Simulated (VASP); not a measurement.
Output of a VASP run:

File OSZICAR:
```
       N       E                     dE             d eps       ncg     rms          rms(c)
DAV:   1     0.703638073299E+02    0.70364E+02   -0.78023E+03  2608   0.146E+03
DAV:   2    -0.233612151702E+01   -0.72700E+02   -0.70822E+02  2830   0.275E+02
DAV:   3    -0.731488047367E+01   -0.49788E+01   -0.49258E+01  3330   0.672E+01
DAV:   4    -0.739757282097E+01   -0.82692E-01   -0.82664E-01  3047   0.977E+00
DAV:   5    -0.739968133262E+01   -0.21085E-02   -0.21085E-02  3358   0.132E+00    0.305E+00
DAV:   6    -0.735904904602E+01    0.40632E-01   -0.72409E-02  3488   0.465E+00    0.183E+00
DAV:   7    -0.734798387521E+01    0.11065E-01   -0.41322E-02  2988   0.187E+00    0.346E-01
DAV:   8    -0.734893535964E+01   -0.95148E-03   -0.48573E-03  3158   0.952E-01    0.720E-02
DAV:   9    -0.734941495413E+01   -0.47959E-03   -0.70136E-04  2810   0.243E-01    0.328E-02
DAV:  10    -0.734947632752E+01   -0.61373E-04   -0.69661E-05  3130   0.559E-02    0.101E-02
DAV:  11    -0.734949329648E+01   -0.16969E-04   -0.28049E-05  2700   0.458E-02    0.405E-03
DAV:  12    -0.734949451447E+01   -0.12180E-05   -0.18679E-06  3072   0.102E-02    0.145E-03
DAV:  13    -0.734949426601E+01    0.24846E-06   -0.85994E-08  1420   0.286E-03
   1 F= -.73494943E+01 E0= -.73494888E+01  d E =-.108707E-04
```

### OUTCAR
```
------------------------ aborting loop because EDIFF is reached ----------------------------------------
  FORCE on cell =-STRESS in cart. coord.  units (eV):
  Direction    XX          YY          ZZ          XY          YZ          ZX
  --------------------------------------------------------------------------------------
  Total        0.0674771      0.1316351      0.2299993      0.0000000     -0.2983477      0.0000000
  in kB        1.8175362      3.5456669      6.1951664      0.0000000     -8.0361679      0.0000000
  external PRESSURE =       3.8527898 kB  Pullay stress =       0.0000000 kB
  volume of cell :       59.48
      direct lattice vectors                 reciprocal lattice vectors
     0.000000000  3.101254000  3.080742000    -0.160623270  0.161225104  0.162298563
     3.112874000  0.000000000  3.080742000     0.160623270 -0.161225104  0.162298563
     3.112874000  3.101254000  0.000000000     0.160623270  0.161225104 -0.162298563
  FREE ENERGIE OF THE ION-ELECTRON SYSTEM (eV)
  ---------------------------------------------------
  free  energy   TOTEN  =        -7.3494942660 eV

  energy  without entropy=       -7.3494833953  energy(sigma->0) =       -7.34948883
```
(Selected blocks of OUTCAR.)

### POSCAR
```
GaSb
1
    0.0000000000     3.1012540000     3.0807420000
    3.1128740000     0.0000000000     3.0807420000
    3.1128740000     3.1012540000     0.0000000000
Ga Sb
1 1
Direct
  0.0000000000   0.0000000000   0.0000000000
  0.2425810000   0.2574190000   0.2574190000
```

**Question.** Write an INCAR and KPOINTS that could have produced this output.

**Answer.** Several could match; the one computed here: the input of the run itself, PBE GGA, plane waves, VASP's PBE PAW potentials (set 64).

KPOINTS:
```
Automatic mesh
0
Gamma
7 7 7
0 0 0
```

**INCAR**
```
LREAL  =  .FALSE.   # projection in real space or not
LCHARG  =  .FALSE.
ENCUT  =  400
GGA  =  PE
LMAXMIX  =  4   # l cut-off of mixed one-centre charges
ISIF  =  2   # forces and stress, cell fixed
NELM  =  100   # most electronic steps
LASPH  =  .TRUE.
EDIFF  =  1E-6
SYSTEM  =  GaSb
SIGMA  =  0.05   # width (eV)
PREC  =  Accurate
ISMEAR  =  0   # Gaussian
LWAVE  =  .FALSE.
ALGO  =  Normal   # blocked Davidson
```

POTCAR, in this order: Ga_d Sb (PBE.64 set). Program: vasp_std.

The compound is GaSb in the zinc blende structure. The cell was not relaxed at this level, atoms are displaced from their ideal sites.
